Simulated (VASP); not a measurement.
Computed with LDA (Ceperley-Alder, Perdew-Zunger), VASP's LDA PAW potentials (set 64) (plane waves; VASP).

VASP ran on this input.

### POSCAR
```
Mg3Sb2
1
    2.2496071700    -3.8964340678     0.0000000000
    2.2496071700     3.8964340678    -0.0000000000
    0.0000000000     0.0000000000     7.1113993438
Mg Sb
3 2
Direct
  0.0000000000   0.0000000000   1.0000000000
  0.3333330000   0.6666670000   0.6327033368
  0.6666670000   0.3333330000   0.3672966632
  0.3333330000   0.6666670000   0.2240765061
  0.6666670000   0.3333330000   0.7759234939
```

**INCAR**
```
! general
SYSTEM  = Mg3Sb2
PREC    = Accurate
ENCUT   = 520   ! plane-wave cut-off (eV)
LREAL   = F
LASPH   = T   ! aspherical one-centre terms

! electronic loop
EDIFF   = 1E-6
NELM    = 100
ALGO    = Normal   ! blocked Davidson
LMAXMIX = 4

! smearing
ISMEAR  = 0   ! Gaussian
SIGMA   = 0.05   ! width (eV)

! ions
IBRION  = 2
NSW     = 60   ! most ionic steps
ISIF    = 3
EDIFFG  = -0.02   ! ionic stop

! output
LWAVE   = F
LCHARG  = F
```

### KPOINTS
```
kpoints
0
G
  5 5 3
0 0 0
```

POTCAR, in this order: Mg Sb (LDA.64 set). Program: vasp_std.

### Question
Estimate the energy per atom (σ→0).

### Answer

| Quantity | Result |
|---|---|
| energy per atom (σ→0) | -328.7 kJ/mol of atoms |

**OSZICAR**
```
...
DAV:  12    -0.170358394636E+02    0.39881E-06   -0.93286E-07   216   0.627E-03
   1 F= -.17035839E+02 E0= -.17035381E+02  d E =-.170358E+02
       N       E                     dE             d eps       ncg     rms          rms(c)
DAV:   1    -0.170361070001E+02   -0.26714E-03   -0.36044E-03   340   0.331E-01    0.324E-02
DAV:   2    -0.170360488104E+02    0.58190E-04   -0.16106E-04   324   0.848E-02    0.179E-02
DAV:   3    -0.170360233644E+02    0.25446E-04   -0.57946E-05   352   0.395E-02    0.391E-03
DAV:   4    -0.170360228841E+02    0.48022E-06   -0.45605E-06   308   0.133E-02
   2 F= -.17036023E+02 E0= -.17035512E+02  d E =-.183421E-03
```

The compound is Mg3Sb2 in the a-la2o3 structure. This run relaxes it. Symmetry was kept, so distortions that lower it aren't found. The start is the result of an earlier pass.
